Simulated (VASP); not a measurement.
Level of theory: PBE GGA, VASP's PBE PAW potentials (set 64) (plane waves; VASP).

VASP ran on this input.

**KPOINTS**
```
kpoints
0
G
  6 6 6
```

### INCAR
```
SYSTEM=SrTe
PREC=Accurate; ENCUT=480; LREAL=.False.
LASPH=.True.
EDIFF=1E-7; NELM=100; ALGO=Normal
LMAXMIX=4
ISMEAR=0; SIGMA=0.05
GGA=PE
ISIF=2
LWAVE=.False.; LCHARG=.False.
```

POSCAR:
```
SrTe
1
    0.0000000000     3.3786005491     3.3617915911
    3.3617915911     0.0000000000     3.3617915911
    3.3617915911     3.3786005491     0.0000000000
Sr Te
1 1
Direct
  0.0000000000   0.0000000000   0.0000000000
  0.5000000000   0.5000000000   0.5000000000
```

POTCAR, in this order: Sr_sv Te (PBE.64 set). Program: vasp_std.

The resulting files:

### OSZICAR
```
       N       E                     dE             d eps       ncg     rms          rms(c)
DAV:   1     0.743805540493E+02    0.74381E+02   -0.66679E+03   720   0.108E+03
DAV:   2    -0.344512227813E+01   -0.77826E+02   -0.72837E+02   876   0.201E+02
DAV:   3    -0.814603704693E+01   -0.47009E+01   -0.46690E+01  1012   0.463E+01
DAV:   4    -0.836323012354E+01   -0.21719E+00   -0.21706E+00  1112   0.937E+00
DAV:   5    -0.836567569874E+01   -0.24456E-02   -0.24454E-02   968   0.106E+00    0.142E+01
DAV:   6    -0.826230972899E+01    0.10337E+00   -0.21009E-01   884   0.265E+00    0.862E+00
DAV:   7    -0.826772797144E+01   -0.54182E-02   -0.23574E-01  1004   0.320E+00    0.977E-01
DAV:   8    -0.826694227718E+01    0.78569E-03   -0.26531E-02   892   0.813E-01    0.259E-01
DAV:   9    -0.826723718350E+01   -0.29491E-03   -0.95412E-04   928   0.236E-01    0.820E-02
DAV:  10    -0.826744723762E+01   -0.21005E-03   -0.16657E-04   892   0.920E-02    0.193E-02
DAV:  11    -0.826747578521E+01   -0.28548E-04   -0.29852E-05   928   0.368E-02    0.216E-02
DAV:  12    -0.826747687463E+01   -0.10894E-05   -0.23496E-06  1004   0.916E-03    0.384E-03
DAV:  13    -0.826747689229E+01   -0.17652E-07   -0.43890E-07   928   0.358E-03
   1 F= -.82674769E+01 E0= -.82674769E+01  d E =-.642108E-17
```

File OUTCAR:
```
------------------------ aborting loop because EDIFF is reached ----------------------------------------
  FORCE on cell =-STRESS in cart. coord.  units (eV):
  Direction    XX          YY          ZZ          XY          YZ          ZX
  --------------------------------------------------------------------------------------
  Total       -0.0212530     -0.1686923     -0.0212530      0.0000000     -0.0000000      0.0000000
  in kB       -0.4458838     -3.5391377     -0.4458838      0.0000000     -0.0000000      0.0000000
  external PRESSURE =      -1.4769684 kB  Pullay stress =       0.0000000 kB
  volume of cell :       76.37
      direct lattice vectors                 reciprocal lattice vectors
     0.000000000  3.378600549  3.361791591    -0.148730219  0.147990268  0.148730219
     3.361791591  0.000000000  3.361791591     0.148730219 -0.147990268  0.148730219
     3.361791591  3.378600549  0.000000000     0.148730219  0.147990268 -0.148730219
 POSITION                                       TOTAL-FORCE (eV/Angst)
 -----------------------------------------------------------------------------------
      0.00000      0.00000      0.00000        -0.000000      0.000000      0.000000
      3.36179      3.37860      3.36179         0.000000      0.000000     -0.000000
 -----------------------------------------------------------------------------------
    total drift:                                0.000000      0.000000      0.000000
  FREE ENERGIE OF THE ION-ELECTRON SYSTEM (eV)
  ---------------------------------------------------
  free  energy   TOTEN  =        -8.2674768923 eV

  energy  without entropy=       -8.2674768923  energy(sigma->0) =       -8.26747689
```
(Selected blocks of OUTCAR.)

**OUTCAR**
```
 val. band max:        2.6204739734   @ k =   0.0000   0.0000   0.0000

 cond. band min:       4.3959790715   @ k =   0.5000   0.5000   0.0000


 Fermi energy:         2.9011739849

 k-point     1 :       0.0000    0.0000    0.0000
  band No.  band energies     occupation
      1     -32.1492      2.00000
      2     -14.1324      2.00000
      3     -14.1313      2.00000
      4     -14.1313      2.00000
      5      -7.2590      2.00000
      6       2.6164      2.00000
      7       2.6205      2.00000
      8       2.6205      2.00000
      9       5.3265      0.00000
     10       5.8962      0.00000
     11       5.9284      0.00000
     12       5.9284      0.00000

 k-point     2 :       0.1667    0.0000    0.0000
  band No.  band energies     occupation
      1     -32.1483      2.00000
      2     -14.1593      2.00000
      3     -14.1335      2.00000
      4     -14.1325      2.00000
      5      -7.1251      2.00000
      6       1.6205      2.00000
      7       2.2777      2.00000
      8       2.2801      2.00000
      9       5.7464      0.00000
     10       6.2501      0.00000
     11       6.2667      0.00000
     12       6.7236      0.00000

 k-point     3 :       0.3333    0.0000    0.0000
  band No.  band energies     occupation
      1     -32.1466      2.00000
      2     -14.2131      2.00000
      3     -14.1363      2.00000
      4     -14.1349      2.00000
      5      -6.8371      2.00000
      6       0.3843      2.00000
      7       1.7755      2.00000
      8       1.7769      2.00000
      9       6.0173      0.00000
     10       7.0960      0.00000
     11       7.1037      0.00000
     12       8.1482      0.00000

 k-point     4 :       0.5000    0.0000    0.0000
  band No.  band energies     occupation
      1     -32.1457      2.00000
      2     -14.2393      2.00000
      3     -14.1377      2.00000
      4     -14.1360      2.00000
      5      -6.6802      2.00000
      6      -0.1082      2.00000
...
```

Unless said otherwise, spin-orbit coupling is left out, though it shifts the bands of the heavy elements here.

The compound is SrTe in the rock salt structure. This cell was strained or had an atom moved on purpose.
